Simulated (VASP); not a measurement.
Output of a VASP run:

OSZICAR:
```
       N       E                     dE             d eps       ncg     rms          rms(c)
DAV:   1     0.890095273682E+02    0.89010E+02   -0.85477E+03  1222   0.143E+03
DAV:   2    -0.205938245444E+01   -0.91069E+02   -0.89376E+02  1277   0.317E+02
DAV:   3    -0.912366027169E+01   -0.70643E+01   -0.69395E+01  1535   0.853E+01
DAV:   4    -0.930183401888E+01   -0.17817E+00   -0.17811E+00  1435   0.151E+01
DAV:   5    -0.930924331994E+01   -0.74093E-02   -0.74091E-02  1719   0.290E+00    0.341E+00
DAV:   6    -0.901172253402E+01    0.29752E+00   -0.32973E-01  1422   0.248E+00    0.184E+00
DAV:   7    -0.892922597892E+01    0.82497E-01   -0.24019E-01  1472   0.316E+00    0.450E-01
DAV:   8    -0.892806569560E+01    0.11603E-02   -0.15399E-02  1482   0.162E+00    0.170E-01
DAV:   9    -0.892793852622E+01    0.12717E-03   -0.13628E-03  1532   0.495E-01    0.393E-02
DAV:  10    -0.892789252916E+01    0.45997E-04   -0.13841E-04  1428   0.725E-02    0.156E-02
DAV:  11    -0.892789257181E+01   -0.42649E-07   -0.22938E-05  1527   0.488E-02    0.930E-03
DAV:  12    -0.892789225352E+01    0.31829E-06   -0.85672E-07  1470   0.135E-02    0.568E-03
DAV:  13    -0.892789215165E+01    0.10188E-06   -0.32935E-07  1254   0.727E-03    0.390E-04
DAV:  14    -0.892789215214E+01   -0.49477E-09   -0.18973E-08   761   0.130E-03
   1 F= -.89278922E+01 E0= -.89279125E+01  d E =0.609249E-04
```

File OUTCAR:
```
------------------------ aborting loop because EDIFF is reached ----------------------------------------
  FORCE on cell =-STRESS in cart. coord.  units (eV):
  Direction    XX          YY          ZZ          XY          YZ          ZX
  --------------------------------------------------------------------------------------
  Total       -0.6360854     -0.6360854     -0.6360854      0.0000000      0.0000000      0.0000000
  in kB      -13.4539879    -13.4539879    -13.4539879      0.0000000      0.0000000      0.0000000
  external PRESSURE =     -13.4539879 kB  Pullay stress =       0.0000000 kB
  volume of cell :       75.75
      direct lattice vectors                 reciprocal lattice vectors
     0.000000000  3.358265155  3.358265155    -0.148886397  0.148886397  0.148886397
     3.358265155  0.000000000  3.358265155     0.148886397 -0.148886397  0.148886397
     3.358265155  3.358265155  0.000000000     0.148886397  0.148886397 -0.148886397
  FREE ENERGIE OF THE ION-ELECTRON SYSTEM (eV)
  ---------------------------------------------------
  free  energy   TOTEN  =        -8.9278921521 eV

  energy  without entropy=       -8.9279530770  energy(sigma->0) =       -8.92791246
```
(Selected blocks of OUTCAR.)

### POSCAR
```
Mg2Sn
1
    0.0000000000     3.3582651545     3.3582651545
    3.3582651545     0.0000000000     3.3582651545
    3.3582651545     3.3582651545     0.0000000000
Mg Sn
2 1
Direct
  0.2500000000   0.2500000000   0.2500000000
  0.7500000000   0.7500000000   0.7500000000
  0.0000000000   0.0000000000   0.0000000000
```

Write an INCAR and KPOINTS that could have produced this output.

One answer among several that fit: the input of the run itself, LDA (Ceperley-Alder, Perdew-Zunger), plane waves, VASP's LDA PAW potentials (set 64).

INCAR:
```
LREAL = F   ! projection in real space or not
PREC = Accurate
SYSTEM = Mg2Sn
SIGMA = 0.1   ! width (eV)
LMAXMIX = 4   ! l cut-off of mixed one-centre charges
EDIFF = 1E-7   ! SCF stop (eV)
ENCUT = 520   ! plane-wave cut-off (eV)
NELM = 100   ! most electronic steps
LWAVE = F
LCHARG = F
ISMEAR = 1   ! Methfessel-Paxton
ISIF = 2   ! forces and stress, cell fixed
LASPH = T
ALGO = Normal
```

File KPOINTS:
```
K-points
0
G
 10 10 10
0 0 0
```

POTCAR, in this order: Mg Sn_d (LDA.64 set). Program: vasp_std.

The compound is Mg2Sn in the antifluorite structure. This cell is one point of a volume scan, at 1.03 of the reference volume.
